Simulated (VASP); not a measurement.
All values below come from PBE GGA, VASP's PBE PAW potentials (set 64) (plane waves; VASP).

VASP ran on this input.

### INCAR
```
! general
SYSTEM  = ZnS(100) slab
PREC    = Normal
ENCUT   = 400   ! plane-wave cut-off (eV)
LREAL   = F   ! projection in real space or not
LASPH   = T   ! aspherical one-centre terms

! electronic loop
EDIFF   = 1E-6
NELM    = 100
NELMIN  = 4
ALGO    = Normal   ! blocked Davidson
LMAXMIX = 4   ! l cut-off of mixed one-centre charges

! smearing
ISMEAR  = 0
SIGMA   = 0.05   ! width (eV)

! functional
GGA     = PE

! output
LWAVE   = F
LCHARG  = F
LORBIT  = 11   ! lm-projected
LVHAR   = T

! other
LDIPOL  = T
IDIPOL  = 3
DIPOL   = 0.5 0.5 0.5
```

File POSCAR:
```
ZnS(100) slab
1
    6.3042747432     0.0000000000     0.0000000000
    0.0000000000     3.8486018397     0.0000000000
    0.0000000000     0.0000000000    25.1112716472
Zn S
6 6
Direct
  0.0432032265   0.0000000000   0.6344925705
  0.4810066040   0.5000000000   0.6151485595
  0.9899496243   0.5000000000   0.5196462711
  0.4899496243   0.0000000000   0.4803537289
  0.9810066040   0.0000000000   0.3848514405
  0.5432032265   0.5000000000   0.3655074295
  0.3802085977   0.0000000000   0.6606626766
  0.8653079937   0.5000000000   0.6100178800
  0.3653239538   0.5000000000   0.5236578681
  0.8653239538   0.0000000000   0.4763421319
  0.3653079937   0.0000000000   0.3899821200
  0.8802085977   0.5000000000   0.3393373234
```

**KPOINTS**
```
kpoints
0
Gamma
 3 5 1
```

POTCAR, in this order: Zn S (PBE.64 set). Program: vasp_std. Read from the step before: WAVECAR.

Problem. What will the output report for the number of irreducible k-points (NKPTS), largest plane-wave count, number of space-group operations, FFT grid (NGX, NGY, NGZ)?

Solution. 
- number of irreducible k-points (NKPTS): 6
- largest plane-wave count: 11084
- number of space-group operations: 4
- FFT grid (NGX, NGY, NGZ): 32 × 20 × 126

The cell is a thin slab with vacuum, built from ZnS (wurtzite, the high-temperature form): (100) face.
